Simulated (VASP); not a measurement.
The cell holds one NaCl (rock salt) (100) slab, with vacuum along c, ions free to move until forces fall under 0.03 eV/Å, no reconstruction beyond this cell, dipole correction on. Ionisation potential and electron affinity count from the cell's own band edges, surface states included.

Here is the system:

```
NaCl
1.0
    4.01950     0.00000     0.00000
    0.00000     4.01950     0.00000
    0.00000     0.00000    32.17146
Na Cl
6 6
Direct
  0.00000   0.50000   0.28093
  0.50000   0.00000   0.36680
  0.00000   0.50000   0.45588
  0.50000   0.00000   0.54412
  0.00000   0.50000   0.63320
  0.50000   0.00000   0.71907
  0.00000   0.50000   0.36786
  0.50000   0.00000   0.27740
  0.00000   0.50000   0.54418
  0.50000   0.00000   0.45582
  0.00000   0.50000   0.72260
  0.50000   0.00000   0.63214
```

Computed with PBE GGA, VASP's PBE PAW potentials (set 64) (plane waves; VASP). Numerical set-up: 400 eV cut-off, 5×5×1 Γ-centred mesh, Gaussian smearing of 0.050 eV, potentials Na_pv Cl.

```json
{
 "surface_energy": "0.15 J/m^2",
 "ionisation_potential": "6.73 eV",
 "electron_affinity": "1.75 eV",
 "band gap (on the k-mesh)": "4.98 eV"
}
```

The cell is a thin slab with vacuum, built from NaCl (rock salt): (100) face.
